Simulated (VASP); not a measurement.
# Cr in VASP: notebook

Runs on Cr. Level: LDA. Tasks: single point.

All numbers are computed with VASP 6.6.1; they aren't measurements. Logs are shortened: lines on timing, memory, paths and dates and some standing lists are left out, and cuts for length are marked.

## 1. The slab as given

The cell holds a slab with vacuum, 1 atom: a = 2.560 Å, b = 2.560 Å, c = 14.000 Å, α = 90.00°, β = 90.00°, γ = 120.00°.

The cell was built by a generator and needn't be a form met in nature.

## 2. Single point, LDA, collinear spin, typed start

Contents of INCAR:

```
PREC = Accurate ; ENCUT = 520
EDIFF = 1E-6 ; ISMEAR = -1
SIGMA = 0.1 ; LREAL = False
LASPH = True ; NELM = 150
ALGO = Normal ; ISIF = 2
LWAVE = False ; LCHARG = True
ISPIN = 2 ; MAGMOM = 0.833
LORBIT = 11 ; NUPDOWN = 0.833
LMAXMIX = 4 ; GGA = CA
LELF = True ; LVHAR = True
NBANDS = 16
```

Contents of KPOINTS:

```
Automatic mesh
0
Gamma
  24 24 1
```

Contents of POSCAR:

```
Cr
1.0
    2.5600000000      0.0000000000      0.0000000000
   -1.2800000000      2.2170250000      0.0000000000
    0.0000000000      0.0000000000     14.0000000000
Cr
1
Direct
    0.0000000000      0.0000000000      0.5000000000
```

Potentials or basis: VASP PAW LDA potentials, release 64 (Cr_pv).

Started as:

```
cat potpaw_LDA.64/Cr_pv/POTCAR > POTCAR
mpirun -np 1 vasp_std > vasp.out
```

OUTCAR:

```text
PREC = Accurate
   ENCUT = 520
   EDIFF = 1E-6
   ISMEAR = -1
   LREAL = False
   LASPH = True
   NELM = 150
   ISIF = 2
   ISPIN = 2
   LORBIT = 11
   NUPDOWN = 0.833
   GGA = CA

 ion  position               nearest neighbor table
   1  0.000  0.000  0.500-

  LATTYP: Found a hexagonal cell.
 ALAT       =     2.5600000000
 C/A-ratio  =     5.4687500000

  Lattice vectors:

 A1 = (   2.5600000000,   0.0000000000,   0.0000000000)
 A2 = (  -1.2800000000,   2.2170250000,   0.0000000000)
 A3 = (   0.0000000000,   0.0000000000,  14.0000000000)

Analysis of symmetry for initial positions (statically):
=====================================================================
 Subroutine PRICEL returns:
 Original cell was already a primitive cell.

 Routine SETGRP: Setting up the symmetry group for a
 hexagonal supercell.

 Subroutine GETGRP returns: Found 24 space group operations
 (whereof 24 operations were pure point group operations)
 out of a pool of 24 trial point group operations.

The static configuration has the point symmetry D_6h.

Analysis of symmetry for dynamics (positions and initial velocities):
=====================================================================
 Subroutine PRICEL returns:
 Original cell was already a primitive cell.

 Routine SETGRP: Setting up the symmetry group for a
 hexagonal supercell.

 Subroutine GETGRP returns: Found 24 space group operations
 (whereof 24 operations were pure point group operations)
 out of a pool of 24 trial point group operations.

The dynamic configuration has the point symmetry D_6h.

Analysis of structural, dynamic, and magnetic symmetry:
=====================================================================
 Subroutine PRICEL returns:
 Original cell was already a primitive cell.

 Routine SETGRP: Setting up the symmetry group for a
 hexagonal supercell.

 Subroutine GETGRP returns: Found 24 space group operations
 (whereof 24 operations were pure point group operations)
 out of a pool of 24 trial point group operations.

The overall configuration has the point symmetry D_6h.

 Subroutine INISYM returns: Found 24 space group operations
 (whereof 24 operations are pure point group operations),
 and found     1 'primitive' translations

----------------------------------------------------------------------------------------

                                     Primitive cell

  volume of cell :      79.4582

  direct lattice vectors                    reciprocal lattice vectors
[... 97 lines left out ...]
   NUPDOWN=       0.8330    fix difference up-down
   EMIN   =  10.00;   EMAX   =-10.00  energy-range for DOS
   EFERMI =   0.00;   METHOD = LEGACY
   ISMEAR =    -1;   SIGMA  =   0.10  broadening in eV -4-tet -1-fermi 0-gaus
   EFERMI_NEDOS =   21; number of points for ismear=-14 and -15
   IALGO  =     38    algorithm
   IMIX   =      4    mixing-type and parameters
     AMIX     =   0.40;   BMIX     =  1.00
     AMIX_MAG =   1.60;   BMIX_MAG =  1.00
  volume/ion in A,a.u.               =      79.46       536.21
  Fermi-wavevector in a.u.,A,eV,Ry     =   0.871811  1.647484 10.341170  0.760055
  Thomas-Fermi vector in A             =   1.990972
   LORBIT       =     11    0 simple, 1 ext, 2 COOP (PROOUT), +10 PAW based schemes
   GGA     = CA    functional components
   LHFCALC =     F    Hartree Fock is set to
   AEXX    =    0.0000 exact exchange contribution
   IVDW    =     0    specifies the selected vdW correction
   LEPSILON=     F    determine dielectric tensor
   LRPA    =     F    only Hartree local field effects (RPA)
 spin polarized calculation
  energy-cutoff  :      520.00
  volume of cell :       79.46
 maximum number of plane-waves:      2156
 NGX is ok and might be reduce to    20
   NGX =  9   NGY =  9   NGZ = 53

 number of electron      12.0000002 magnetization       0.8330001

 Free energy of the ion-electron system (eV)
  ---------------------------------------------------
  ext. energy  EPLUGINS =         0.00000000
  ---------------------------------------------------
  free energy    TOTEN  =        -7.61444505 eV

  energy without entropy =       -7.52026114  energy(sigma->0) =       -7.56735309

 E-fermi :  -2.8347     XC(G=0):  -3.6304

 val. band max:       -2.7691366090   @ k =   0.2917   0.1250   0.0000
 cond. band min:      -2.8098196585   @ k =   0.1250   0.0417   0.0000
 fundamental gap:     -0.0406830495
 Fermi energy:        -2.7648948476

 spin component 1

 k-point     1 :       0.0000    0.0000    0.0000
  band No.  band energies     occupation
      1     -45.8106      1.00000
      2     -45.1305      1.00000
      3     -45.1305      1.00000
      4      -7.7169      1.00000
      5      -4.1975      1.00000
      6      -3.1048      0.96769
[... 435 lines left out ...]
      5      -4.5546      1.00000
      6      -2.5486      0.10312
[... 8 lines left out ...]
     15       9.8742      0.00000
     16      10.2234      0.00000

 [... further k-points ...]

 spin component 2

 k-point     1 :       0.0000    0.0000    0.0000
  band No.  band energies     occupation
      1     -45.0617      1.00000
      2     -44.5362      1.00000
      3     -44.5362      1.00000
      4      -7.3895      1.00000
      5      -3.5097      0.99883
      6      -2.5797      0.07239
[... 435 lines left out ...]
      5      -4.0947      1.00000
      6      -1.7227      0.00001
[... 8 lines left out ...]
     15       9.9304      0.00000
     16      10.2880      0.00000

 [... further k-points ...]
[... 5 lines left out ...]
  --------------------------------------------------------------------------------------
  -------------------------------------------------------------------------------------
  Total       -4.2824381     -4.2824380     -0.0061258      0.0000000      0.0000000      0.0000000
  in kB      -86.3501488    -86.3501462     -0.1235192      0.0000000      0.0000000      0.0000000
  external PRESSURE =     -57.6079381 kB  Pullay stress =       0.0000000 kB

 VOLUME and BASIS-vectors are now :
 -----------------------------------------------------------------------------
  energy-cutoff  :      520.00
  volume of cell :       79.46
      direct lattice vectors                 reciprocal lattice vectors
     2.560000000  0.000000000  0.000000000     0.390625000  0.225527452  0.000000000
    -1.280000000  2.217025000  0.000000000     0.000000000  0.451054905  0.000000000
     0.000000000  0.000000000 14.000000000     0.000000000  0.000000000  0.071428571

 POSITION                                       TOTAL-FORCE (eV/Angst)
 -----------------------------------------------------------------------------------
      0.00000      0.00000      7.00000         0.000000      0.000000      0.000000
 -----------------------------------------------------------------------------------
    total drift:                               -0.000000      0.000000      0.000000

  FREE ENERGIE OF THE ION-ELECTRON SYSTEM (eV)
  ---------------------------------------------------
  free  energy   TOTEN  =        -7.6144450458 eV

  energy  without entropy=       -7.5202611411  energy(sigma->0) =       -7.56735309

 total charge

# of ion       s       p       d       tot
------------------------------------------
    1        0.405   6.178   4.119  10.702

 magnetization (x)

# of ion       s       p       d       tot
------------------------------------------
    1        0.018   0.024   0.670   0.712
```

Wall time 2.3 min (1 thread of Intel Xeon Platinum 8488C (Sapphire Rapids), shared host); peak memory 0.24 GiB.

What came out:

```yaml
Free_energy: -7.6144 eV
Net_moment: 0.83 μB per cell
Site_moments: Cr +0.71 μB
Valence_electrons_inside_the_program's_atomic_spheres: Cr 10.70
```

Caveat: the total moment is fixed, so each spin has its own Fermi level.

## 3. Single point, LDA, collinear spin, typed start

Contents of INCAR:

```
PREC = Accurate
ENCUT = 520
EDIFF = 1E-6
ISMEAR = -1
SIGMA = 0.1
LREAL = False
LASPH = True
NELM = 150
ALGO = Normal
ISIF = 2
LWAVE = False
LCHARG = True
ISPIN = 2
MAGMOM = 0.3
LORBIT = 11
LMAXMIX = 4
LELF = True
LVHAR = True
NBANDS = 16
```

Contents of KPOINTS:

```
regular mesh
0
Gamma
  24 24 1
```

POSCAR is that of step 2.

Potentials or basis: VASP PAW LDA potentials, release 64 (Cr_pv).

Started as:

```
cat potpaw_LDA.64/Cr_pv/POTCAR > POTCAR
mpirun -np 1 vasp_std > vasp.out
```

Wall time 2.2 min (1 thread of Intel Xeon Platinum 8488C (Sapphire Rapids), shared host); peak memory 0.25 GiB.

Results (log left out):

| Quantity | Value |
| --- | --- |
| Free energy | -7.6297 eV |
| Band gap on the k mesh | none (metal or under the smearing width) |
| Net moment | 0.00 μB per cell |
| Valence electrons inside the program's atomic spheres | Cr 10.70 |

Levels at points of the mesh, in eV from the Fermi level:
Spin up:
| k point | band 4 | band 5 | band 6 | band 7 | band 8 | band 9 |
| --- | --- | --- | --- | --- | --- | --- |
| (0.00, 0.00, 0.00) | -4.74 | -1.11 | -0.04 | -0.04 | 0.49 | 1.45 |
| (0.50, 0.00, 0.00) | -2.67 | -1.58 | 0.59 | 0.95 | 2.66 | 2.91 |
Spin down:
```
           k point  band 2  band 3  band 4  band 5  band 6  band 7  band 8  band 9  band 10  band 11
(0.00, 0.00, 0.00)  -42.06  -42.06   -4.74   -1.11   -0.04   -0.04    0.49    1.45     1.45     4.78
(0.50, 0.00, 0.00)  -42.64  -42.21   -2.67   -1.58    0.59    0.95    2.66    2.91     5.71     8.05
```
